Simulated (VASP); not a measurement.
A convergence study with VASP on MoS₂ (2H layered): one setting is varied, all else stays as given below, so the limit is that of these other settings.

```
CELL_PARAMETERS angstrom
      1.58000    -2.73664     0.00000
      1.58000     2.73664     0.00000
      0.00000     0.00000    12.30000
ATOMIC_POSITIONS crystal
  Mo 0.33333 0.66667 0.25000
  Mo 0.66667 0.33333 0.75000
  S  0.33333 0.66667 0.87900
  S  0.66667 0.33333 0.37900
  S  0.66667 0.33333 0.12100
  S  0.33333 0.66667 0.62100
```

All values below come from LDA (Ceperley-Alder, Perdew-Zunger), VASP's LDA PAW potentials (set 64) (plane waves; VASP). The tightest run used: 550 eV cut-off, 17×17×4 Γ-centred mesh, tetrahedra with Blöchl corrections, potentials Mo_sv S.

```csv
setting,E (eV/atom),pressure (GPa),largest force (eV/Å),irreducible k-points
4×4×1 mesh,-8.1554,-6.99,0.872,4
5×5×1 mesh,-8.1369,-6.60,0.823,5
6×6×1 mesh,-8.1368,-6.60,0.827,7
```

**Question.** These are the cheaper rows. Estimate the results at 17×17×4 mesh, and how far the last row shown lies from them.

**Answer.** 
```
quantity              tightest run  last row shown is off by
--------------------  ------------  ------------------------
E (eV/atom)                -8.1427                    0.0059
pressure (GPa)               -6.76                      0.16
largest force (eV/Å)         0.801                     0.026
```

The compound is MoS2 in the 2H layered structure. The cell was not relaxed at this level.
